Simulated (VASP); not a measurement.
Level of theory: LDA (Ceperley-Alder, Perdew-Zunger), VASP's LDA PAW potentials (set 64) (plane waves; VASP).

Input for VASP

INCAR:
```
! general
SYSTEM   = Si
PREC     = Accurate
ENCUT    = 400
LREAL    = .FALSE.   ! projection in real space or not
LASPH    = .TRUE.   ! aspherical one-centre terms

! electronic loop
EDIFF    = 1E-8   ! SCF stop (eV)
NELM     = 100
ALGO     = Normal

! smearing
ISMEAR   = 0   ! Gaussian
SIGMA    = 0.01   ! width (eV)

! output
LWAVE    = .FALSE.
LCHARG   = .FALSE.

! other
LEPSILON = .TRUE.
```

File POSCAR:
```
Si
1
    0.0000000000     2.6833341715     2.6833341715
    2.6833341715     0.0000000000     2.6833341715
    2.6833341715     2.6833341715     0.0000000000
Si
2
Direct
  0.0000000000   0.0000000000   0.0000000000
  0.2500000000   0.2500000000   0.2500000000
```

**KPOINTS**
```
Automatic mesh
0
Gamma
9 9 9
0 0 0
```

POTCAR, in this order: Si (LDA.64 set). Program: vasp_std.

What VASP printed:

**OSZICAR**
```
...
RMM:   8    -0.348704395479E+02   -0.51014E-06    0.32147E-05   968   0.878E-04
RMM:   9    -0.348704389814E+02    0.56647E-06    0.35704E-05   803   0.494E-04
RMM:  10    -0.348704394447E+02   -0.46334E-06   -0.16315E-07   611   0.413E-04
RMM:  11    -0.348704394285E+02    0.16239E-07    0.99726E-07   526   0.401E-04
RMM:  12    -0.348704394275E+02    0.93682E-09   -0.39399E-06   447   0.399E-04
RMM:  13    -0.348704394288E+02   -0.13003E-08    0.23886E-06   358   0.397E-04
 Linear response G [H, r] |phi>, progress :
  Direction:   3
       N       E                     dE             d eps       ncg     rms
RMM:   1    -0.214276368188E+02   -0.21428E+02    0.10744E+02  1270   0.456E+01
RMM:   2    -0.182372476067E+02    0.31904E+01   -0.26193E+00   895   0.109E+01
RMM:   3    -0.181838548751E+02    0.53393E-01   -0.11421E-01   904   0.172E+00
RMM:   4    -0.181782101335E+02    0.56447E-02   -0.24572E-03   938   0.311E-01
RMM:   5    -0.181781565980E+02    0.53535E-04   -0.79021E-05   969   0.562E-02
RMM:   6    -0.181781554403E+02    0.11577E-05    0.21308E-06   975   0.115E-02
RMM:   7    -0.181781554759E+02   -0.35589E-07    0.14329E-05   990   0.236E-03
RMM:   8    -0.181781555346E+02   -0.58654E-07    0.45718E-05   947   0.654E-04
RMM:   9    -0.181781554643E+02    0.70252E-07    0.12364E-04   829   0.302E-04
RMM:  10    -0.181781554957E+02   -0.31374E-07    0.11213E-04   641   0.237E-04
RMM:  11    -0.181781554849E+02    0.10832E-07    0.11613E-04   506   0.229E-04
RMM:  12    -0.181781554235E+02    0.61423E-07    0.11635E-04   377   0.228E-04
RMM:  13    -0.181781554955E+02   -0.72022E-07    0.27428E-05   312   0.227E-04
 Linear response to external field (no local field effect), progress :
  Direction:   1
       N       E                     dE             d eps       ncg     rms          rms(c)
RMM:   1    -0.185867009351E+01   -0.18587E+01   -0.95457E+00  1178   0.503E+00
RMM:   2    -0.188212440242E+01   -0.23454E-01   -0.20627E-02   895   0.932E-01
RMM:   3    -0.188255392251E+01   -0.42952E-03   -0.43318E-04   898   0.103E-01
RMM:   4    -0.188256326059E+01   -0.93381E-05   -0.13824E-05   930   0.165E-02
RMM:   5    -0.188256359754E+01   -0.33695E-06   -0.53211E-07   930   0.249E-03
RMM:   6    -0.188256360851E+01   -0.10979E-07   -0.45167E-08   861   0.456E-04
RMM:   7    -0.188256360816E+01    0.35405E-09   -0.94609E-09   663   0.111E-04
 Linear response to external field (no local field effect), progress :
  Direction:   2
       N       E                     dE             d eps       ncg     rms          rms(c)
RMM:   1    -0.185837470394E+01   -0.18584E+01   -0.94448E+00  1165   0.503E+00
RMM:   2    -0.188535618437E+01   -0.26981E-01   -0.20341E-02   895   0.916E-01
RMM:   3    -0.188576193105E+01   -0.40575E-03   -0.41579E-04   894   0.999E-02
RMM:   4    -0.188577086928E+01   -0.89382E-05   -0.13282E-05   923   0.157E-02
RMM:   5    -0.188577119126E+01   -0.32198E-06   -0.50804E-07   919   0.238E-03
RMM:   6    -0.188577120178E+01   -0.10515E-07   -0.39745E-08   857   0.433E-04
RMM:   7    -0.188577120132E+01    0.45814E-09   -0.27093E-09   654   0.110E-04
 Linear response to external field (no local field effect), progress :
  Direction:   3
       N       E                     dE             d eps       ncg     rms          rms(c)
RMM:   1    -0.616989279521E+00   -0.61699E+00   -0.29564E+00  1155   0.340E+00
RMM:   2    -0.635507401854E+00   -0.18518E-01   -0.87448E-03   892   0.683E-01
RMM:   3    -0.635668543666E+00   -0.16114E-03   -0.15690E-04   879   0.751E-02
RMM:   4    -0.635671310248E+00   -0.27666E-05   -0.42884E-06   918   0.112E-02
RMM:   5    -0.635671393926E+00   -0.83678E-07   -0.14596E-07   934   0.161E-03
RMM:   6    -0.635671395968E+00   -0.20413E-08   -0.11404E-08   832   0.281E-04
 Linear response to external field, progress :
  Direction:   1
       N       E                     dE             d eps       ncg     rms          rms(c)
RMM:   1    -0.144429981878E+01   -0.14443E+01   -0.73118E+00  2480   0.447E+00
RMM:   2    -0.146764577248E+01   -0.23346E-01   -0.16677E-02  1913   0.840E-01    0.157E+00
RMM:   3    -0.141778564830E+01    0.49860E-01   -0.35312E-02  1882   0.102E+00    0.854E-01
RMM:   4    -0.144908761645E+01   -0.31302E-01   -0.33630E-02  1907   0.104E+00    0.155E-01
RMM:   5    -0.146105800739E+01   -0.11970E-01   -0.95702E-04  1908   0.247E-01    0.247E-02
RMM:   6    -0.146158227667E+01   -0.52427E-03   -0.23980E-05  2005   0.372E-02    0.153E-02
RMM:   7    -0.146171234490E+01   -0.13007E-03   -0.12344E-06  1973   0.887E-03    0.995E-04
RMM:   8    -0.146176749144E+01   -0.55147E-04   -0.81775E-08  2081   0.161E-03    0.207E-04
RMM:   9    -0.146176393170E+01    0.35597E-05    0.27754E-08  2027   0.466E-04    0.522E-05
RMM:  10    -0.146176564289E+01   -0.17112E-05   -0.11753E-07  1529   0.835E-05    0.741E-06
 Linear response to external field, progress :
  Direction:   2
       N       E                     dE             d eps       ncg     rms          rms(c)
RMM:   1    -0.144486203077E+01   -0.14449E+01   -0.73175E+00  2488   0.450E+00
RMM:   2    -0.146766506176E+01   -0.22803E-01   -0.16461E-02  1911   0.844E-01    0.157E+00
RMM:   3    -0.141777040652E+01    0.49895E-01   -0.35250E-02  1881   0.102E+00    0.854E-01
RMM:   4    -0.144911958377E+01   -0.31349E-01   -0.33915E-02  1906   0.104E+00    0.156E-01
RMM:   5    -0.146104341666E+01   -0.11924E-01   -0.97632E-04  1903   0.249E-01    0.244E-02
RMM:   6    -0.146158551806E+01   -0.54210E-03   -0.25956E-05  2000   0.381E-02    0.154E-02
RMM:   7    -0.146170954276E+01   -0.12402E-03   -0.13113E-06  1977   0.911E-03    0.102E-03
RMM:   8    -0.146176738075E+01   -0.57838E-04   -0.72452E-08  2084   0.163E-03    0.206E-04
RMM:   9    -0.146176368941E+01    0.36913E-05    0.42949E-08  2032   0.474E-04    0.531E-05
RMM:  10    -0.146176554136E+01   -0.18519E-05    0.35288E-07  1576   0.887E-05    0.720E-06
 Linear response to external field, progress :
  Direction:   3
       N       E                     dE             d eps       ncg     rms          rms(c)
RMM:   1    -0.144487218109E+01   -0.14449E+01   -0.73176E+00  2487   0.450E+00
RMM:   2    -0.146766519062E+01   -0.22793E-01   -0.16453E-02  1911   0.844E-01    0.157E+00
RMM:   3    -0.141777035765E+01    0.49895E-01   -0.35250E-02  1881   0.102E+00    0.854E-01
RMM:   4    -0.144911929203E+01   -0.31349E-01   -0.33914E-02  1906   0.104E+00    0.156E-01
RMM:   5    -0.146104344980E+01   -0.11924E-01   -0.97631E-04  1903   0.249E-01    0.244E-02
RMM:   6    -0.146158540385E+01   -0.54195E-03   -0.25940E-05  1999   0.381E-02    0.154E-02
RMM:   7    -0.146170954424E+01   -0.12414E-03   -0.13113E-06  1979   0.911E-03    0.102E-03
RMM:   8    -0.146176734258E+01   -0.57798E-04   -0.82259E-08  2085   0.163E-03    0.206E-04
RMM:   9    -0.146176365543E+01    0.36871E-05   -0.45765E-08  2032   0.474E-04    0.532E-05
RMM:  10    -0.146176550936E+01   -0.18539E-05   -0.18115E-07  1583   0.889E-05    0.719E-06
```

File OUTCAR:
```
------------------------ aborting loop because EDIFF is reached ----------------------------------------

 HEAD OF MICROSCOPIC STATIC DIELECTRIC TENSOR (INDEPENDENT PARTICLE, excluding Hartree and local field effects)
 ------------------------------------------------------
          14.748913    -0.000000     0.000000
           0.000000    14.748913     0.000000
           0.000000    -0.000000    14.748913
 ------------------------------------------------------

 MACROSCOPIC STATIC DIELECTRIC TENSOR (including local field effects in DFT)
 ------------------------------------------------------
          13.946796    -0.000000    -0.000000
           0.000000    13.946796    -0.000000
           0.000000     0.000000    13.946796
 ------------------------------------------------------

 PIEZOELECTRIC TENSOR (including local field effects)  for field in x, y, z        (e  Angst)
          XX          YY          ZZ          XY          YZ          ZX
  --------------------------------------------------------------------------------
  x    -0.00000    -0.00000    -0.00000     0.00000    -0.00000     0.00000
  y     0.00000     0.00000     0.00000     0.00000     0.00000     0.00000
  z     0.00000     0.00000     0.00000    -0.00000     0.00000     0.00000

 PIEZOELECTRIC TENSOR (including local field effects)  for field in x, y, z        (C/m^2)
          XX          YY          ZZ          XY          YZ          ZX
  --------------------------------------------------------------------------------
  x    -0.00000    -0.00000    -0.00000     0.00000    -0.00000     0.00000
  y     0.00000     0.00000     0.00000     0.00000     0.00000     0.00000
  z     0.00000     0.00000     0.00000    -0.00000     0.00000     0.00000

 BORN EFFECTIVE CHARGES (including local field effects) (in |e|, cummulative output)
 ---------------------------------------------------------------------------------
 ion    1
    1     0.00000    -0.00000    -0.00000
    2     0.00000     0.00000    -0.00000
    3     0.00000     0.00000     0.00000
 ion    2
    1     0.00000     0.00000     0.00000
    2     0.00000     0.00000     0.00000
    3    -0.00000    -0.00000     0.00000
```
(Selected blocks of OUTCAR.)

OUTCAR:
```
 val. band max:        6.1394064921   @ k =   0.0000   0.0000   0.0000

 cond. band min:       6.5537976043   @ k =   0.4444   0.4444   0.0000


 Fermi energy:         6.1929696700

 k-point     1 :       0.0000    0.0000    0.0000
  band No.  band energies     occupation
      1      -6.0645      2.00000
      2       6.1394      2.00000
      3       6.1394      2.00000
      4       6.1394      2.00000
      5       8.6780      0.00000
      6       8.6780      0.00000
      7       8.6780      0.00000
      8       9.7605      0.00000

 k-point     2 :       0.1111    0.0000    0.0000
  band No.  band energies     occupation
      1      -5.8980      2.00000
      2       4.7744      2.00000
      3       5.8925      2.00000
      4       5.8925      2.00000
      5       8.7010      0.00000
      6       9.0404      0.00000
      7       9.0404      0.00000
      8      10.8134      0.00000

 k-point     3 :       0.2222    0.0000    0.0000
  band No.  band energies     occupation
      1      -5.4080      2.00000
      2       2.6486      2.00000
      3       5.4569      2.00000
      4       5.4569      2.00000
      5       8.2969      0.00000
      6       9.5722      0.00000
      7       9.5722      0.00000
      8      12.7422      0.00000

 k-point     4 :       0.3333    0.0000    0.0000
  band No.  band energies     occupation
      1      -4.6402      2.00000
      2       0.6816      2.00000
      3       5.1133      2.00000
      4       5.1133      2.00000
      5       7.9238      0.00000
      6       9.6077      0.00000
      7       9.6077      0.00000
      8      13.9464      0.00000

 k-point     5 :       0.4444    0.0000    0.0000
  band No.  band energies     occupation
      1      -3.8092      2.00000
      2      -0.7683      2.00000
      3       4.9355      2.00000
      4       4.9355      2.00000
      5       7.7228      0.00000
      6       9.4435      0.00000
      7       9.4435      0.00000
...
```

The dielectric response may not be converged in the k-mesh; for small gaps it tends to come out too large.

The compound is Si in the diamond structure. This cell is one point of a volume scan, at 0.98 of the reference volume.
